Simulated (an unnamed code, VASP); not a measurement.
**Two plane-wave programs on SnH2C**

File POSCAR:

```
SnH2C
1.0
    3.5757277073      0.0000000000      0.0000000000
   -1.7878638536      3.0966710315      0.0000000000
    0.0000000000      0.0000000000     30.6317333360
C Sn H
1 1 2
Direct
    0.3333333333      0.6666666667      0.3371774672
    0.6666666667      0.3333333333      0.3155127345
    0.3333333333      0.6666666667      0.3729356987
    0.6666666667      0.3333333333      0.2593193414
```

Contents of INCAR.step1:

```
ALGO     = Normal         # electronic algorithm
DIPOL    = 0.5 0.5 0.321
EDIFF    = 1E-4           # SCF threshold, eV
ENCUT    = 520            # plane-wave cutoff, eV
GGA      = PE             # functional
IDIPOL   = 3            
ISMEAR   = 0              # smearing method
LASPH    = True           # aspherical terms in the spheres
LCHARG   = False          # write CHGCAR
LDIPOL   = True         
LREAL    = False          # projectors in reciprocal space
LWAVE    = True           # write WAVECAR
NBANDS   = 18             # bands
NELM     = 100            # most SCF steps
PREC     = Accurate       # precision mode
SIGMA    = 0.01           # smearing width, eV
```

INCAR.step2

```
ALGO     = Normal         # electronic algorithm
DIPOL    = 0.5 0.5 0.321
EDIFF    = 1E-7           # SCF threshold, eV
ENCUT    = 520            # plane-wave cutoff, eV
IDIPOL   = 3            
ISIF     = 2              # what is computed and relaxed
ISMEAR   = 0              # smearing method
ISTART   = 1            
LASPH    = True           # aspherical terms in the spheres
LCHARG   = False          # write CHGCAR
LDIPOL   = True         
LMIXTAU  = True         
LREAL    = False          # projectors in reciprocal space
LWAVE    = False          # write WAVECAR
METAGGA  = R2SCAN         # meta-GGA
NBANDS   = 18             # bands
NELM     = 100            # most SCF steps
PREC     = Accurate       # precision mode
SIGMA    = 0.01           # smearing width, eV
```

File KPOINTS:

```
k-points
0
Gamma
  6 6 1
```

Input for the unnamed code:

```yaml
crystal:
  lattice:
    - [3.5757277073, 0.0, 0.0]
    - [-1.7878638536, 3.0966710315, 0.0]
    - [0.0, 0.0, 30.631733336]
  atoms:
    - { symbol: C, position: [0.3333333333, 0.6666666667, 0.3371774672] }
    - { symbol: Sn, position: [0.6666666667, 0.3333333333, 0.3155127345] }
    - { symbol: H, position: [0.3333333333, 0.6666666667, 0.3729356987] }
    - { symbol: H, position: [0.6666666667, 0.3333333333, 0.2593193414] }
  periodic: [true, true, false]
kpoints:
  mp_grid: { grid: [6, 6, 1] }
hamiltonian:
  xc: r2scan
scf:
  occupations: { method: fixed }
  n_extra_bands: 5
output:
  forces: true
  stress: true
  eigenvalues: true
```

The cell was built by a generator and needn't be a form met in nature.

Alike in both runs: task single point; functional r2SCAN; k mesh 6 × 6 × 1; no spin polarisation.

```csv
,VASP,unnamed code
version,VASP 6.6.1,unnamed code
potentials or method,"VASP PAW PBE potentials, release 64 (C, Sn_d, H)","plane waves, PAW"
plane-wave cutoff (eV),520,500
occupations,"gaussian, width 0.01 eV",fixed
valence electrons in the cell,20,20
```

```tsv
	VASP	unnamed code	unnamed code less VASP
gap on the k mesh at the Fermi level (eV)	2.61	2.60	-0.008
rms of the force components (eV/Å)	0.029	0.002	-0.0275
```

Atom by atom the forces differ by 0.028 eV/Å (rms over components).

Caveats: the PAW data sets were made with another functional, which shifts forces and pressure a little (VASP); spin-orbit coupling is left out, which moves the levels of the heavy elements. r2SCAN opens gaps a little over a GGA but as a rule still falls short of measured ones.

How long it took:

- unnamed code: 8.2 s of wall time on 4 threads of an Arm Neoverse N1, started by `dft run input.yaml --threads 4 --pin off --max-ram 4608MiB --backend cpu --events-out ev --progress --plain --runs-dir out`.

Each run was timed once on a shared host, so it is rough. A time includes anything else that the run computed. The unnamed code was a development build. These times show the scale of the cost.
